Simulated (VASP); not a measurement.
Pb (fcc) is relaxed at rising pressure, each step from the one before. Symmetry mostly holds the structure type, and other phases were not tried. The mesh follows the cell, and a change of mesh leaves a small step in the series.

Consider the following.

Pb is modelled in the cubic space group Fm-3m (No. 225), the fcc (Cu type) structure, Pearson symbol cF4. Lattice parameters: a = b = c = 4.928 Å, α = β = γ = 90.00°. Pb on 4a has 12 Pb at 3.485 Å (cuboctahedral). (Neighbours: up to the widest gap in distance over summed covalent radii, below 1.35, at either atom.)
(The calculation used a cell of 1 atom; values per cell refer to that cell.)

Calculation: PBEsol GGA, VASP's PBE PAW potentials (set 64) (plane waves; VASP). Run with 500 eV cut-off, 13×13×13 Γ-centred mesh, first-order Methfessel-Paxton smearing of 0.10 eV, potentials Pb_d.

Unless said otherwise, spin-orbit coupling is left out, though it shifts the bands of the heavy elements here.

```csv
P (GPa),V (Å³/atom),H − H(0) (eV/atom),space group,gap on the mesh (eV),k-mesh
0,29.93,0.000,Fm-3m,0.00,13×13×13
5,27.51,0.895,Fm-3m,0.00,13×13×13
10,25.90,1.727,Fm-3m,0.00,13×13×13
20,23.69,3.272,Fm-3m,0.00,14×14×14
30,22.21,4.703,Fm-3m,0.00,14×14×14
45,20.60,6.704,Fm-3m,0.00,14×14×14
```

Pressures at which the relaxation failed are left out.
